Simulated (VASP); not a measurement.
```
K2S
1.0
    0.00000     3.70762     3.60657
    3.67176     0.00000     3.60657
    3.67176     3.70762     0.00000
K S
2 1
Cartesian
  1.83588   1.85381   1.80328
  5.50763   5.56143   5.40985
  0.05428   0.00000   0.00000
```

The base run (VASP): PBE GGA, plane waves, VASP's PBE PAW potentials (set 64). Run with 400 eV cut-off, 5×5×5 Γ-centred mesh, Gaussian smearing of 0.050 eV, potentials K_sv S.

One setting is varied; ΔE counts from the most expensive setting. The base run took about 20 core-seconds. The timings are rough (shared machines, no repeats); factors under 2 mean little.

The pressure holds a Pulay error that falls with the cut-off, as the column shows.

```
setting      cost over the base run  electronic steps  ΔE (meV/atom)  pressure (GPa)
-----------  ----------------------  ----------------  -------------  --------------
ENCUT = 225    within a factor of 2                14            4.2            0.31
ENCUT = 350    within a factor of 2                14            0.3            1.17
base run                  reference                14            0.2            1.24
ENCUT = 425    within a factor of 2                15            0.2            1.24
ENCUT = 550    within a factor of 2                14            0.1            1.23
ENCUT = 575    within a factor of 2                14            0.0            1.24
ENCUT = 700           about 3 times                14            0.0            1.25
ENCUT = 750           about 3 times                14            0.0            1.25
```

Left out are runs that failed, have no time on record or changed the cell.

The compound is K2S in the antifluorite structure. The cell was not relaxed at this level, it is distorted from the ideal structure.
